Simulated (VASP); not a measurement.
# Cu3SeBr (antiperovskite type (invented)) in VASP: further runs, part 2 of 2

VASP 6.6.1.

## Step 4: Single point, LDA (strain trig of +0.005)

File INCAR:

```
PREC = Accurate
ENCUT = 520
EDIFF = 1E-7
ISMEAR = 0
SIGMA = 0.01
LREAL = False
LASPH = True
NELM = 60
ALGO = Normal
ISIF = 2
LWAVE = False
LCHARG = False
NBANDS = 31
```

File KPOINTS:

```
Automatic mesh
0
Gamma
  6 6 6
```

File POSCAR:

```
Cu3SeBr
1.0
    4.5150624270      0.0225753121      0.0225753121
    0.0225753121      4.5150624270      0.0225753121
    0.0225753121      0.0225753121      4.5150624270
Br Se Cu
1 1 3
Direct
    0.0000000000      0.0000000000      0.0000000000
    0.5000000000      0.5000000000      0.5000000000
    0.5000000000      0.5000000000      0.0000000000
    0.5000000000      0.0000000000      0.5000000000
    0.0000000000      0.5000000000      0.5000000000
```

Potentials or basis: VASP PAW LDA potentials, release 64 (Br, Se, Cu).

Run with:

```sh
$ cat potpaw_LDA.64/Br/POTCAR potpaw_LDA.64/Se/POTCAR potpaw_LDA.64/Cu/POTCAR > POTCAR
$ mpirun -np 1 vasp_std > vasp.out
```

OUTCAR:

```text
PREC = Accurate
   ENCUT = 520
   EDIFF = 1E-7
   ISMEAR = 0
   LREAL = False
   LASPH = True
   NELM = 60
   ISIF = 2

 ion  position               nearest neighbor table
   1  0.000  0.000  0.000-
   2  0.500  0.500  0.500-   3 2.26   4 2.26   5 2.26   3 2.26   4 2.26   5 2.26
   3  0.500  0.500  0.000-   2 2.26   2 2.26
   4  0.500  0.000  0.500-   2 2.26   2 2.26
   5  0.000  0.500  0.500-   2 2.26   2 2.26

  LATTYP: Found a trigonal (rhomboedric) cell.
 ALAT       =     4.5151753021
 COS(alpha) =     0.0100244988
[... 1017 lines left out ...]
  --------------------------------------------------------------------------------------
  -------------------------------------------------------------------------------------
  Total        0.1984278      0.1984278      0.1984278      0.0129632      0.0129632      0.0129632
  in kB        3.4542540      3.4542540      3.4542540      0.2256653      0.2256653      0.2256653
  external PRESSURE =       3.4542540 kB  Pullay stress =       0.0000000 kB

 VOLUME and BASIS-vectors are now :
 -----------------------------------------------------------------------------
  energy-cutoff  :      520.00
  volume of cell :       92.04
      direct lattice vectors                 reciprocal lattice vectors
     4.515062427  0.022575312  0.022575312     0.221491900 -0.001101950 -0.001101950
     0.022575312  4.515062427  0.022575312    -0.001101950  0.221491900 -0.001101950
     0.022575312  0.022575312  4.515062427    -0.001101950 -0.001101950  0.221491900

 POSITION                                       TOTAL-FORCE (eV/Angst)
 -----------------------------------------------------------------------------------
      0.00000      0.00000      0.00000         0.000000      0.000000      0.000000
      2.28011      2.28011      2.28011         0.000000      0.000000      0.000000
      2.26882      2.26882      0.02258        -0.000000      0.000000      0.000000
      2.26882      0.02258      2.26882         0.000000      0.000000      0.000000
      0.02258      2.26882      2.26882         0.000000     -0.000000     -0.000000
 -----------------------------------------------------------------------------------
    total drift:                                0.000000      0.000000      0.000000

  FREE ENERGIE OF THE ION-ELECTRON SYSTEM (eV)
  ---------------------------------------------------
  free  energy   TOTEN  =       -19.3615208180 eV

  energy  without entropy=      -19.3615208180  energy(sigma->0) =      -19.36152082
```

stdout:

```text
POSCAR found type information on POSCAR BrSeCu
 POSCAR found :  3 types and       5 ions
 scaLAPACK will be used
 LDA part: xc-table for (Slater(with rela. corr.)+CA(PZ))
 , standard interpolation
 POSCAR, INCAR and KPOINTS ok, starting setup
 FFT: planning ... GRIDC
 FFT: planning ... GRID_SOFT
 FFT: planning ... GRID
 WAVECAR not read
 entering main loop
```

Wall time 59 s (1 thread of AMD EPYC 9R45 (Zen 5), shared host); peak memory 0.2 GiB.

What came out:

| Quantity | Value |
| --- | --- |
| Free energy | -19.3615 eV |
| Pressure | 0.3 GPa |
| Band gap on the k mesh | 1.09 eV |

Caveat: the cell differs from its parent crystal (strain trig of +0.005).

## Step 5: Relaxation of cell and atoms, LDA

This run uses another cell than the first one, of 33.28 Å³/atom.

File INCAR:

```
SYSTEM = Cu3SeBr
  PREC = Accurate
  ENCUT = 600
  EDIFF = 1E-6
  ISMEAR = 0
  SIGMA = 0.1
  LREAL = .False.
  LASPH = .True.
  NELM = 80
  ALGO = Normal
  ISIF = 3
  LWAVE = .False.
  LCHARG = .False.
  GGA = CA
  IBRION = 2
  NSW = 100
  EDIFFG = -0.05
```

File KPOINTS:

```
Automatic mesh
0
Gamma
  4 4 4
  0 0 0
```

Changes to POSCAR since step 4:

```diff
@@ -2,5 +2,5 @@
 1.0
-    4.5150624270      0.0225753121      0.0225753121
-    0.0225753121      4.5150624270      0.0225753121
-    0.0225753121      0.0225753121      4.5150624270
+    5.5000000000      0.0000000000      0.0000000000
+    0.0000000000      5.5000000000      0.0000000000
+    0.0000000000      0.0000000000      5.5000000000
 Br Se Cu
```

Run with:

```sh
$ cat potpaw_LDA.64/Br/POTCAR potpaw_LDA.64/Se/POTCAR potpaw_LDA.64/Cu/POTCAR > POTCAR
$ mpirun -np 1 vasp_std > vasp.out
```

Run time: 6 min. Hardware: 1 thread of AMD EPYC 9R45 (Zen 5), shared host; peak memory 0.28 GiB.

The run converged. Its results:

```yaml
Free_energy: -19.3709 eV
Relaxed_volume: 18.58 Å³/atom
Relaxed_cell: a = 4.529 Å, b = 4.529 Å, c = 4.529 Å, α = 90.00°, β = 90.00°, γ = 90.00°
Space_group_after_relaxing_to_0.1_Å: Pm-3m (No. 221)
Pressure_after_relaxing: -0.3 GPa
Band_gap_on_the_k_mesh: 1.09 eV
```

Final structure:
```cif
data_structure
_symmetry_space_group_name_H-M 'P 1'
_symmetry_Int_Tables_number 1
_cell_length_a 4.5293
_cell_length_b 4.5293
_cell_length_c 4.5293
_cell_angle_alpha 90.000
_cell_angle_beta 90.000
_cell_angle_gamma 90.000
_cell_volume 92.92
loop_
_atom_site_label
_atom_site_type_symbol
_atom_site_fract_x
_atom_site_fract_y
_atom_site_fract_z
_atom_site_occupancy
Br1 Br 0.00000 0.00000 0.00000 1
Se1 Se 0.50000 0.50000 0.50000 1
Cu1 Cu 0.50000 0.50000 0.00000 1
Cu2 Cu 0.50000 0.00000 0.50000 1
Cu3 Cu 0.00000 0.50000 0.50000 1
```

Levels at points of the mesh, in eV from the valence-band top:
```tsv
k point	band 21	band 22	band 23	band 24	band 25	band 26
(0.00, 0.00, 0.00)	-1.59	-1.59	-1.41	1.33	1.60	1.60
(0.50, 0.00, 0.00)	-1.07	-1.07	-1.04	2.16	3.21	4.46
(0.50, 0.50, 0.00)	-0.74	0.00	0.00	1.09	1.40	4.46
(0.50, 0.50, 0.50)	-0.69	-0.69	-0.69	4.38	4.38	4.38
```

Caveat: the volume moved by over 15 % at a fixed basis, so the end points are rough. A k mesh can miss the band edges.

## Step 6: Relaxation of cell and atoms, LDA

File INCAR:

```
  PREC = Accurate
  ENCUT = 600
  EDIFF = 1E-6
  ISMEAR = 0
  SIGMA = 0.02
  LREAL = F
  LASPH = T
  NELM = 80
  ALGO = Normal
  ISIF = 3
  LWAVE = F
  LCHARG = F
  GGA = CA
  IBRION = 2
  NSW = 100
  EDIFFG = -0.005
```

File KPOINTS:

```
regular mesh
0
Gamma
  6 6 6
```

Changes to POSCAR since step 5:

```diff
@@ -2,5 +2,5 @@
 1.0
-    5.5000000000      0.0000000000      0.0000000000
-    0.0000000000      5.5000000000      0.0000000000
-    0.0000000000      0.0000000000      5.5000000000
+    4.5230661665      0.0000000000      0.0000000000
+    0.0000000000      4.5230661665      0.0000000000
+    0.0000000000      0.0000000000      4.5230661665
 Br Se Cu
```

Potentials or basis: VASP PAW LDA potentials, release 64 (Br, Se, Cu).

Run with:

```sh
$ cat potpaw_LDA.64/Br/POTCAR potpaw_LDA.64/Se/POTCAR potpaw_LDA.64/Cu/POTCAR > POTCAR
$ mpirun -np 1 vasp_std > vasp.out
```

It took 37 s on 1 thread of AMD EPYC 9R45 (Zen 5), shared host; peak memory 0.18 GiB.

Results (log left out):

| Property | Result |
| --- | --- |
| Free energy | -19.3623 eV |
| Pressure after relaxing | 0.0 GPa |
| Band gap on the k mesh | 1.09 eV |

Final structure:
```
Br Se Cu
1.0
     4.52307    0.00000    0.00000
     0.00000    4.52307    0.00000
     0.00000    0.00000    4.52307
Br Se Cu
1 1 3
Direct
  0.00000 0.00000 0.00000
  0.50000 0.50000 0.50000
  0.50000 0.50000 0.00000
  0.50000 0.00000 0.50000
  0.00000 0.50000 0.50000
```

Levels at points of the mesh, in eV from the valence-band top:
```
           k point  band 21  band 22  band 23  band 24  band 25  band 26
(0.00, 0.00, 0.00)    -1.61    -1.61    -1.42     1.34     1.60     1.60
(0.50, 0.00, 0.00)    -1.08    -1.08    -1.05     2.17     3.23     4.46
(0.50, 0.50, 0.00)    -0.74     0.00     0.00     1.09     1.38     4.45
(0.50, 0.50, 0.50)    -0.69    -0.69    -0.69     4.38     4.38     4.38
```

Caveat: the relaxation stopped at its first step, so nothing moved. A k mesh can miss the band edges.

## Step 7: Summary

| task | cell | k mesh | cutoff (eV) | smearing | gap on the mesh (eV) | pressure (GPa) |
| --- | --- | --- | --- | --- | --- | --- |
| single point | a = 4.523 Å, 5 atoms | 4 × 4 × 4 | 520 | gaussian 0.1 eV | 1.09 | 0.0 |
| single point | a = 4.515 Å, 5 atoms | 6 × 6 × 6 | 520 | gaussian 0.02 eV | 1.10 | 0.3 |
| single point | a = 4.515 Å, angles 89.4°, 5 atoms | 6 × 6 × 6 | 520 | gaussian 0.01 eV | 1.09 | 0.3 |
| relaxation of cell and atoms | relaxed from a = 5.500 Å, 5 atoms | 4 × 4 × 4 | 600 | gaussian 0.1 eV | 1.09 | -0.3 |
| relaxation of cell and atoms | relaxed from a = 4.523 Å, 5 atoms | 6 × 6 × 6 | 600 | gaussian 0.02 eV | 1.09 | 0.0 |

Alike in all rows: level LDA; potentials or basis VASP PAW LDA potentials, release 64 (Br, Se, Cu); no spin polarisation.

Caveats: the volume moved by over 15 % at a fixed basis, so the end points are rough (at least some runs); the relaxation stopped at its first step, so nothing moved (at least some runs).

Total energies depend on the potentials used, so only differences within one code and one set of settings carry meaning.
